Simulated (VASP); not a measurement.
VASP runs on HfC (rock salt) share one base input (PBE GGA, plane waves, VASP's PBE PAW potentials (set 64)) and change the settings named in each case.

**INCAR**
```
! general
SYSTEM   =  HfC
PREC     =  Accurate
ENCUT    =  520
LREAL    =  F
LASPH    =  T

! electronic loop
EDIFF    =  1E-6
NELM     =  100
ALGO     =  Normal
LMAXMIX  =  6

! smearing
ISMEAR   =  1
SIGMA    =  0.1

! functional
GGA      =  PE

! ions
ISIF     =  2

! output
LWAVE    =  F
LCHARG   =  F
```

File POSCAR:
```
HfC
1
    0.0000000000     2.3664000000     2.3664000000
    2.3664000000     0.0000000000     2.3664000000
    2.3664000000     2.3664000000     0.0000000000
Hf C
1 1
Direct
  0.0000000000   0.0000000000   0.0000000000
  0.5000000000   0.5000000000   0.5000000000
```

### KPOINTS
```
Automatic mesh
0
Gamma
12 12 12
0 0 0
```

POTCAR, in this order: Hf_pv C (PBE.64 set). Program: vasp_std.

```
change       pressure (GPa)  electronic steps
-----------  --------------  ----------------
base run             -11.76                13
NBANDS = 8           -11.76                13
NBANDS = 9           -11.75                13
NBANDS = 15          -11.77                12
NBANDS = 22          -11.71                12
```

The compound is HfC in the rock salt structure. The cell was not relaxed at this level, and the negative pressure means that it would shrink. All five runs give the same total energy, -20.99215 eV, so the small differences in pressure are what the electronic loop leaves unconverged at this EDIFF, not a physical effect of the number of bands.
